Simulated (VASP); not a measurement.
These are PBE GGA, VASP's PBE PAW potentials (set 64) (plane waves; VASP 6.6.1) values and carry that method's errors.

VASP ran on this input.

File POSCAR:
```
TiB2
1
    3.0259300000     0.0000000000     0.0000000000
   -1.5129650000     2.6205320000     0.0000000000
    0.0000000000     0.0000000000     3.2287700000
Ti B
1 2
Direct
  0.0076600000   0.0019010000   0.0002530000
  0.3262450000   0.6633750000   0.5032310000
  0.6660940000   0.3347240000   0.4965160000
```

**KPOINTS**
```
Automatic mesh
0
Gamma
8 8 7
0 0 0
```

### INCAR
```
# general
SYSTEM   =  TiB2
PREC     =  Accurate
ENCUT    =  400
LREAL    =  .FALSE.
LASPH    =  .TRUE.

# electronic loop
EDIFF    =  1E-6
NELM     =  100
ALGO     =  Normal
LMAXMIX  =  4

# smearing
ISMEAR   =  -1
SIGMA    =  0.05

# functional
GGA      =  PE

# ions
ISIF     =  2

# output
LWAVE    =  .FALSE.
LCHARG   =  .FALSE.
```

POTCAR, in this order: Ti_sv B (PBE.64 set). Program: vasp_std.

Output of the run:

OSZICAR:
```
       N       E                     dE             d eps       ncg     rms          rms(c)
DAV:   1     0.109550318754E+03    0.10955E+03   -0.80123E+03  5881   0.133E+03
DAV:   2    -0.216420263528E+02   -0.13119E+03   -0.12775E+03  6056   0.357E+02
DAV:   3    -0.293581310251E+02   -0.77161E+01   -0.75866E+01  8472   0.850E+01
DAV:   4    -0.296015457855E+02   -0.24341E+00   -0.24325E+00  7651   0.139E+01
DAV:   5    -0.296089630840E+02   -0.74173E-02   -0.74169E-02  8696   0.204E+00    0.168E+01
DAV:   6    -0.243897712137E+02    0.52192E+01   -0.26820E+01  7725   0.595E+01    0.387E+00
DAV:   7    -0.244191801055E+02   -0.29409E-01   -0.17489E+00  6520   0.156E+01    0.336E+00
DAV:   8    -0.244256045222E+02   -0.64244E-02   -0.15678E-01  8484   0.365E+00    0.732E-01
DAV:   9    -0.244193148290E+02    0.62897E-02   -0.64402E-02  7917   0.340E+00    0.280E-01
DAV:  10    -0.244186464331E+02    0.66840E-03   -0.47950E-03  7271   0.949E-01    0.633E-02
DAV:  11    -0.244186446641E+02    0.17690E-05   -0.24903E-04  8453   0.194E-01    0.489E-02
DAV:  12    -0.244186285989E+02    0.16065E-04   -0.10239E-04  7520   0.137E-01    0.101E-02
DAV:  13    -0.244186280055E+02    0.59337E-06   -0.82787E-06  6928   0.368E-02
   1 F= -.24418628E+02 E0= -.24418266E+02  d E =-.724327E-03
```

**OUTCAR**
```
------------------------ aborting loop because EDIFF is reached ----------------------------------------
  FORCE on cell =-STRESS in cart. coord.  units (eV):
  Direction    XX          YY          ZZ          XY          YZ          ZX
  --------------------------------------------------------------------------------------
  Total        0.2978540      0.2063344     -0.1364171      0.0483080      0.0003315      0.0014034
  in kB       18.6392547     12.9120982     -8.5367774      3.0230395      0.0207448      0.0878232
  external PRESSURE =       7.6715252 kB  Pullay stress =       0.0000000 kB
  volume of cell :       25.60
      direct lattice vectors                 reciprocal lattice vectors
     3.025930000  0.000000000  0.000000000     0.330476911  0.190800952  0.000000000
    -1.512965000  2.620532000  0.000000000     0.000000000  0.381601904  0.000000000
     0.000000000  0.000000000  3.228770000     0.000000000  0.000000000  0.309715464
 POSITION                                       TOTAL-FORCE (eV/Angst)
 -----------------------------------------------------------------------------------
      0.02030      0.00498      0.00082        -0.435516     -0.105111     -0.017304
     -0.01647      1.73840      1.62482         0.428921      0.248828     -0.127129
      1.50913      0.87715      1.60314         0.006595     -0.143717      0.144434
 -----------------------------------------------------------------------------------
    total drift:                                0.000181      0.000048     -0.000003
  FREE ENERGIE OF THE ION-ELECTRON SYSTEM (eV)
  ---------------------------------------------------
  free  energy   TOTEN  =       -24.4186280055 eV

  energy  without entropy=      -24.4179036785  energy(sigma->0) =      -24.41826584
```
(Selected blocks of OUTCAR.)

At this cut-off the stress carries a Pulay error, which pulls relaxed volumes low.

The structure comes from a computed database's TiB2 entry; how it stands against other phases isn't given here. The cell was not relaxed at this level, atoms are displaced from their ideal sites.
